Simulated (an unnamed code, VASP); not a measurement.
# InAs: VASP beside the unnamed code, part 2 of 2

Aim: how closely do two programs agree when they are given the same cell, functional and k mesh? The cell is taken from a series of runs on this material, whose earlier steps may have relaxed, scaled, displaced or heated it; both programs get it as it stands.

VASP 6.6.1 and the unnamed code.

So far: The structure; VASP: zone-centre phonons, PBE, pair 1.

## 3. The unnamed code: zone-centre phonons, PBE, pair 1

Level of this step: the unnamed code beside VASP: Kohn-Sham DFT, plane waves, PBE (unnamed code).

The unnamed code runs on its PAW soft_1 files.

The same cell, functional and mesh now go to the unnamed code, which takes its cutoff from its data sets.

File input.yaml:

```yaml
crystal:
  lattice:
    - [4.3608525698, 0.0, 0.0]
    - [-2.1804262849, 3.8899073809, 0.0]
    - [0.0, 0.0, 25.0]
  atoms:
    - { symbol: In, position: [0.3350053335, 0.670010667, 0.4124269703] }
    - { symbol: As, position: [0.6649946665, 0.329989333, 0.3875730297] }
  periodic: [true, true, false]
kpoints:
  mp_grid: { grid: [9, 9, 1] }
hamiltonian:
  xc: pbe
  pseudopotentials: { kind: paw, paw: { folder: soft_1 } }
scf:
  occupations: { method: fixed }
output:
  eigenvalues: true
phonons:
  method: dfpt
```

Launch:

```sh
> dft run input.yaml --threads 8 --pin off --max-ram 16384MiB --backend cpu --events-out ev --progress --plain --runs-dir out
```

Numbers of over 12 decimals in the logs are rounded to 6 here.

Output:

```text
zone centre: on kpoints.mp_grid the ground state, and the responses unless they are solved on pairs of k-points, stand on 25 of the mesh's 81 k-points, reduced under 2 symmetry operations, with k and −k counted as one. Each operation leaves every solved displacement unchanged or reverses it
Engine: dft, x86_64-unknown-linux-gnu
Pseudopotentials: kind: paw
Pseudopotential: In, paw, valence charge 13, recommended cutoff 420 eV (normal), soft_1/In.paw
Pseudopotential: As, paw, valence charge 15, recommended cutoff 420 eV (normal), soft_1/As.paw
Functional definition: PBE
  parameter kappa = 0.804
  parameter beta = 0.066725
  exchange = pbe_x(kappa = kappa, mu = beta*pi^2/3)
  correlation = pbe_c(beta = beta)
Crystal: 2 atoms, lattice volume = 424.083 Å³
Basis set: ecut = 420 eV, 8337 PW (Γ), exchange–correlation on 60×60×360 points (8 copies of the dense FFT grid, shifted against one another)
Bands: 18, of which v1, the nominal top of the filled ones, is band 14 counted from 1 (13 counted from 0)
Symmetry: 2 space group operations
k-points: 25 of 81 (time reversal used)
Non-local potential: In, projectors of the file, l = 0: 2, l = 1: 2, l = 2: 2, l = 3: 1
Non-local potential: As, projectors of the file, l = 0: 2, l = 1: 2, l = 2: 3, l = 3: 1
PAW form: soft (Blöchl's): semilocal exchange-correlation on the pseudo side does not see the compensation charge
PAW one-centre angular grid: In, 590 points (default); XC on 64 Gauss nodes
PAW one-centre angular grid: As, 590 points (default); XC on 64 Gauss nodes
Initial density: superposition of atomic densities (neutral atoms: chi_scale 0, normalization atom)
Initial wavefunctions: pseudopotential atomic-orbital guess
Functional: x = pbe(κ = 0.804, μ = 0.219515), c = pbe(β = 0.066725)
SCF iter   1: F=—  HF=-10454.143301 eV  |F-HF|=—  |Δ(HF+E_count)|=         —  Δρ=1.21e-2  dr2=1.71e0  ethr=3.10e-3  ⟨swp⟩=5.7  Hψ=2271  notcnv=0  defer=49
preconditioner: auto → Resta (q_TF=auto, 1.735 Å⁻¹)  ε∞=1.3  [insulator: Δε(μ)=0.789 eV  Ē_g=13.447 eV  n_scr=42 (ndim 8)  ℏωp=7.7 eV  f_vac=0.786  ε∞_Penn≈1.3  vacuum switching on, ρ_ref=1.3e-2 e/Å³]
SCF iter   2: F=—  HF=-10453.885352 eV  |F-HF|=—  |Δ(HF+E_count)|=   2.58e-1  Δρ=7.07e-3  dr2=9.14e-1  ethr=3.10e-3  ⟨swp⟩=4.2  Hψ=1127  notcnv=0  defer=47
SCF iter   3: F=—  HF=-10453.737616 eV  |F-HF|=—  |Δ(HF+E_count)|=   1.48e-1  Δρ=3.71e-3  dr2=1.11e-1  ethr=3.10e-3  ⟨swp⟩=3.6  Hψ=799  notcnv=0  defer=49
SCF iter   4: F=—  HF=-10453.724016 eV  |F-HF|=—  |Δ(HF+E_count)|=   1.36e-2  Δρ=1.39e-3  dr2=9.08e-3  ethr=3.96e-4  ⟨swp⟩=3.4  Hψ=875  notcnv=0  defer=50
SCF iter   5: F=—  HF=-10453.723453 eV  |F-HF|=—  |Δ(HF+E_count)|=   5.63e-4  Δρ=3.10e-4  dr2=2.77e-4  ethr=3.24e-5  ⟨swp⟩=3.4  Hψ=823  notcnv=0  defer=50
SCF iter   6: F=—  HF=-10453.723607 eV  |F-HF|=—  |Δ(HF+E_count)|=   1.54e-4  Δρ=8.19e-5  dr2=1.76e-5  ethr=9.90e-7  ⟨swp⟩=2.5  Hψ=867  notcnv=0  defer=50
SCF iter   7: F=—  HF=-10453.723624 eV  |F-HF|=—  |Δ(HF+E_count)|=   1.71e-5  Δρ=2.07e-5  dr2=1.92e-6  ethr=6.27e-8  ⟨swp⟩=2.9  Hψ=891  notcnv=0  defer=50
SCF iter   8: F=—  HF=-10453.723654 eV  |F-HF|=—  |Δ(HF+E_count)|=   2.96e-5  Δρ=6.14e-6  dr2=1.32e-7  ethr=6.86e-9  ⟨swp⟩=2.8  Hψ=875  notcnv=0  defer=47
SCF iter   9: F=—  HF=-10453.723653 eV  |F-HF|=—  |Δ(HF+E_count)|=   6.39e-8  Δρ=1.03e-6  dr2=5.52e-9  ethr=4.71e-10  ⟨swp⟩=2.9  Hψ=932  notcnv=0  defer=47
SCF iter  10: F=—  HF=-10453.723653 eV  |F-HF|=—  |Δ(HF+E_count)|=   2.36e-9  Δρ=2.56e-7  dr2=3.91e-10  ethr=1.97e-11  ⟨swp⟩=3.0  Hψ=882  notcnv=0  defer=47
SCF iter  11: F=-10453.723653 eV  HF=-10453.723653 eV  |F-HF|=2.55e-11  |Δ(HF+E_count)|=  2.55e-10  Δρ=3.48e-8  dr2=2.02e-11  ethr=1.00e-12  ⟨swp⟩=20.2  Hψ=4073  notcnv=0
SCF 1 converged in 11 iterations: F = -10453.723653 eV  dr2 = 2.02e-11
  greatest PAW one-centre occupation: 0.999 electrons in one spin orbital (limit 2), on the As atom at site 1 (counted from 0), in its partial waves of l = 2
DFPT response loops at Γ: preconditioner auto → none (the input reference at scf.mixing.eps_inf says where Resta's filter doesn't serve); β = 0.50; Broyden in place of MSR1
SCF converged after 11 iterations
Free energy (F): -10453.723653 eV
Harris-Foulkes:  -10453.723653 eV  (|F-HF|=2.55e-11)
Internal energy: -10453.723653 eV  (E = F + TS)
E sigma→0 (E₀):  -10453.723653 eV
Fermi energy:    -5.028553 eV
--- Per-component energies (eV) ---
  E_band       = -656.877307
  E_kinetic    = 312.723065
  E_local      = -26673.758603  (includes V_loc(G=0)·N_el)
  E_nonlocal   = -66.480475
  E_hartree    = 13159.731914
  E_xc         = -211.668117
  E_vxc        = -160.674663  (∫ρ·V_xc dr)
  E_paw        = -6221.879430  (= ΣΔE_a)
  E_vpaw       = -388.150535  (= ΣTr[D̂ρ^β])
  E_aug_tail   = 0.000155  (compensation charges beyond the density's cutoff)
  E_ewald      = 9247.607838
  E_smearing   = -0.000000  (= −TS)
  E_closure    = -0.000000  (closes the sum)
  Σ components = -10453.723653   (vs F -10453.723653, Δ=0.00e0)
--- Band table (eV; the first three rows and the last of 25) ---
  k-point 0: bands = [... 10 lower, -15.3068, -7.2132, -5.2656, -5.0663, -4.5264, -1.7491 (-1.7491°), -0.2646, -0.2079]
  k-point 1: bands = [... 10 lower, -15.2250, -7.4395, -5.9901, -5.2354, -3.6024, -1.6624 (-1.6624°), -0.4949, -0.1022]
  k-point 2: bands = [... 10 lower, -14.9965, -8.3225, -6.1343, -5.6009, -2.9172, -1.6833 (-1.6833°), -0.3918, 0.2029]
  k-point 24: bands = [... 10 lower, -14.4679, -9.4904, -6.9088, -5.5143, -2.8078, -1.0115, -0.3216, 0.7986]
  ° read free of the cell's end (the report's vacuum.weakly_bound_levels)
--- Phonons (Γ-DFPT): 6 representative perturbations + reference, on 25 of 81 k-points (Σ response iterations 26) ---
  k mesh reduced under 2 symmetry operations, with k and −k counted as one. Each operation leaves every solved displacement unchanged or reverses it
  ASR residual: 7.241e-5 → 0.000e0 eV/Å²; symmetrization residual: 5.559e-5 eV/Å²
  ASR residual per site (eV/Å²): 7.24e-5 6.06e-5
  Γ frequencies (cm⁻¹): 0.00 0.00 0.00 115.74 210.40 212.68
  non-analytic LO–TO correction: not included (Born effective charges unavailable; polar crystals: no LO–TO splitting at Γ)
```

Elapsed: 14 s, on 8 threads of Intel Xeon Platinum 8581C at 2.30GHz (Emerald Rapids), shared host; peak memory 1.4 GiB.

## 4. Side by side

Known differences besides the potentials themselves: fixed occupations in the unnamed code, narrow Gaussian smearing in VASP; the unnamed code cuts the interaction across the vacuum, VASP repeats the sheet without a dipole correction; the data sets hold 28 valence electrons in the unnamed code (on its PAW soft_1 files) and 18 in VASP; the cutoff is 420 eV in the unnamed code and 500 eV in VASP. Total energies have different zeros and are not compared.

Both answers:

| quantity | unnamed code | VASP | difference |
| --- | --- | --- | --- |
| optical mode 1 (cm⁻¹) | 115.7 | 115.3 | +0.37 % |
| optical mode 2 (cm⁻¹) | 210.4 | 210.7 | -0.14 % |
| optical mode 3 (cm⁻¹) | 212.7 | 212.9 | -0.09 % |

Modes are paired by rising frequency, not by their patterns, so a pair may set unlike modes beside each other; they are those without the splitting of longitudinal modes. Where the cell holds vacuum, a pressure given here is an average over it and none of the material.

## 5. The unnamed code: zone-centre phonons, PBE, pair 2

Second derivatives magnify differences that forces hide, and they need a tight electronic threshold.

The cell is taken from a series of runs on this material, whose earlier steps may have relaxed, scaled, displaced or heated it; both programs get it as it stands.

input.yaml, the sections that differ from step 3:

```yaml
crystal:
  lattice:
    - [4.4480696212, 0.0, 0.0]
    - [-2.2240348106, 3.8521412898, 0.0]
    - [0.0, 0.0, 25.0]
  atoms:
    - { symbol: In, position: [0.3333333333, 0.6666666667, 0.4122158663] }
    - { symbol: As, position: [0.6666666667, 0.3333333333, 0.3877841337] }
  periodic: [true, true, false]
# kpoints, hamiltonian, scf, output, phonons: as in step 3
```

Output:

```text
[...]
Crystal: 2 atoms, lattice volume = 428.365 Å³
Basis set: ecut = 420 eV, 8417 PW (Γ), exchange–correlation on 60×60×360 points (8 copies of the dense FFT grid, shifted against one another)
Bands: 18, of which v1, the nominal top of the filled ones, is band 14 counted from 1 (13 counted from 0)
Symmetry: 6 space group operations
k-points: 25 of 81 (irreducible under 2 space group operations, time reversal used)
[...]
k-point 2: bands = [... 10 lower, -14.9685, -8.2799, -6.0972, -5.7487, -3.0557, -1.7108 (-1.7107°), -0.3767, 0.2048]
  k-point 24: bands = [... 10 lower, -14.4929, -9.5102, -6.8777, -5.5184, -2.8087, -0.9644, -0.2508, 0.7914]
  ° read free of the cell's end (the report's vacuum.weakly_bound_levels)
[...]
ASR residual: 4.086e-5 → 0.000e0 eV/Å²; symmetrization residual: 3.422e-5 eV/Å²
  ASR residual per site (eV/Å²): 2.13e-5 4.09e-5
  Γ frequencies (cm⁻¹): 0.00 0.00 0.00 114.49 208.01 208.01
[...]
[key lines of the parts left out:]
SCF converged after 12 iterations
Free energy (F): -10453.719822 eV
Fermi energy:    -5.025729 eV
```

Elapsed: 9.1 s, on 8 threads of Intel Xeon Platinum 8581C at 2.30GHz (Emerald Rapids), shared host; peak memory 1.4 GiB.

## 6. VASP: zone-centre phonons, PBE, pair 2

The same cell, functional and mesh now go to VASP, with its own data sets.

File INCAR:

```
SYSTEM = InAs
PREC = Accurate
ENCUT = 500
EDIFF = 1E-08
NELM = 120
ISMEAR = 0
SIGMA = 0.01
LREAL = .FALSE.
ALGO = Normal
GGA = PE
NBANDS = 15
LORBIT = 11
LWAVE = .FALSE.
LCHARG = .FALSE.
ISIF = 2
IBRION = 8
LASPH = .TRUE.
GGA_COMPAT = .FALSE.
EFERMI = MIDGAP
NELMDL = -8
KPAR = 2
```

File POSCAR:

```
InAs
1.0
    4.4480696212      0.0000000000      0.0000000000
   -2.2240348106      3.8521412898      0.0000000000
    0.0000000000      0.0000000000     25.0000000000
In As
1 1
Direct
    0.3333333333      0.6666666667      0.4122158663
    0.6666666666      0.3333333334      0.3877841337
```

File KPOINTS:

```
Automatic mesh
0
Gamma
9 9 1
0 0 0
```

Potentials, in the order of the species: In_d and As (PBE family, release 64).

Launch:

```sh
> mpirun -np 2 vasp_std
```

Output:

```text
[... set-up lines as in an earlier step ...]
 entering main loop
       N       E                     dE             d eps       ncg     rms          rms(c)
DAV:   1     0.106808443653E+03    0.10681E+03   -0.62473E+03   400   0.785E+02
DAV:   2     0.358169905214E+01   -0.10323E+03   -0.10027E+03   437   0.207E+02
DAV:   3    -0.698723210433E+01   -0.10569E+02   -0.10494E+02   461   0.751E+01
DAV:   4    -0.731467770863E+01   -0.32745E+00   -0.32697E+00   487   0.167E+01
[...]
DAV:  27    -0.689886831198E+01   -0.10315E-06   -0.12155E-09   327   0.141E-04    0.448E-05
DAV:  28    -0.689886834613E+01   -0.34151E-07    0.43312E-10   369   0.816E-05    0.120E-05
DAV:  29    -0.689886835333E+01   -0.72027E-08    0.86830E-10   327   0.452E-05
   1 F= -.68988684E+01 E0= -.68988684E+01  d E =0.000000E+00
 Linear response reoptimize wavefunctions to high precision
DAV:   1    -0.689886835706E+01   -0.37276E-08    0.96517E-10   397   0.225E-05
DAV:   2    -0.689886835706E+01    0.45475E-11    0.99530E-10   327   0.115E-05
 Linear response DOF=           4
 Linear response progress:
[...]
RMM:  11    -0.448385201200E-01   -0.10859E-06   -0.61333E-08  2350   0.185E-04    0.145E-05
RMM:  12    -0.448386289442E-01   -0.10882E-06    0.11804E-08  2716   0.692E-05    0.116E-05
RMM:  13    -0.448386334738E-01   -0.45297E-08    0.77898E-09  2636   0.302E-05    0.515E-06
 first order change of Fermi-energy   0.15804E-03
 force on displaced ion       2 direction 1 :  -7.227   0.001   0.001
 Linear response progress:
  Degree of freedom:   4/  4
       N       E                     dE             d eps       ncg     rms          rms(c)
RMM:   1    -0.590315803635E-01   -0.59032E-01    0.69565E-02   715   0.111E+00
RMM:   2    -0.583230574104E-01    0.70852E-03    0.33453E-04   603   0.326E-01    0.577E-02
RMM:   3    -0.585523228426E-01   -0.22927E-03   -0.75410E-04   677   0.142E-01    0.255E-02
RMM:   4    -0.585694423172E-01   -0.17119E-04   -0.57458E-05   724   0.500E-02    0.131E-02
[...]
RMM:  10    -0.585480986749E-01    0.69631E-07   -0.59240E-08   705   0.978E-04    0.478E-04
RMM:  11    -0.585485728168E-01   -0.47414E-06   -0.13656E-07   679   0.972E-04    0.487E-04
RMM:  12    -0.585484775867E-01    0.95230E-07   -0.15520E-08   689   0.473E-04    0.458E-04
 first order change of Fermi-energy  -0.11353E+01
 force on displaced ion       2 direction 3 :  -0.000  -0.000  -2.165
 Linear response finished
```

From OUTCAR (step 6):

```text
  Total       -1.0189837     -1.0189837     -0.0082605      0.0000000      0.0000000      0.0000000
  in kB       -3.8112201     -3.8112201     -0.0308962      0.0000000      0.0000000      0.0000000
  external PRESSURE =      -2.5511121 kB  Pullay stress =       0.0000000 kB

 POSITION                                       TOTAL-FORCE (eV/Angst)
 -----------------------------------------------------------------------------------
     -0.00000      2.56809     10.30540         0.000000     -0.000000      0.007040
      2.22403      1.28405      9.69460        -0.000000      0.000000     -0.007040
 -----------------------------------------------------------------------------------
    total drift:                                0.000000      0.000000      0.000541

[... 2 further parts left out ...]
```

## 7. Side by side

What differs besides the data sets and the points named for the pairs above, as far as they apply: the data sets hold 28 valence electrons in the unnamed code (on its PAW soft_1 files) and 18 in VASP. Total energies have different zeros and are not compared.

The two programs side by side:

| quantity | unnamed code | VASP | difference |
| --- | --- | --- | --- |
| optical mode 1 (cm⁻¹) | 114.5 | 113.8 | +0.65 % |
| optical mode 2 to 3 (cm⁻¹) | 208.0 | 208.3 | -0.12 % |

Modes are paired by rising frequency, not by their patterns, so a pair may set unlike modes beside each other; they are those without the splitting of longitudinal modes. Where the cell holds vacuum, a pressure given here is an average over it and none of the material.

## 8. Summary of results

| Quantity | Value |
| --- | --- |
| r.m.s. difference of the optical zone-centre modes, each program's sorted by frequency (zone-centre phonons, PBE, pair 1) | 0.32 cm⁻¹ |
| r.m.s. difference of the optical zone-centre modes, each program's sorted by frequency (zone-centre phonons, PBE, pair 2) | 0.48 cm⁻¹ |
| difference in optical mode 1 (zone-centre phonons, PBE, pair 2) | +0.6 % |

**Reading.** The r.m.s. difference of the optical zone-centre modes, each program's sorted by frequency is 0.32 cm⁻¹ (zone-centre phonons, PBE, pair 1). The data sets hold unlike numbers of valence electrons (28 in the unnamed code and 18 in VASP), so part of the differences may come from the potentials. Among the rows given in per cent, the largest difference of the zone-centre phonons, PBE, pair 2 pair is in optical mode 1, +0.6 %. How closely two codes agree says nothing of how well the functional describes the real material.

[Lines on the potential files, build, host, timing and source positions are cut from VASP's logs without a mark.]

[Logs are printed without paths, hosts, clocks, repeated set-up lines and the standing remarks that a program may print on its own settings, such as how far it seeks lower states.]

[Hosts, paths, dates, database ids (printed as entryN), source tags and the programs' standing remarks are cut or masked in the printed files.]

[VASP runs that did not converge can be left out without a line of their own.]
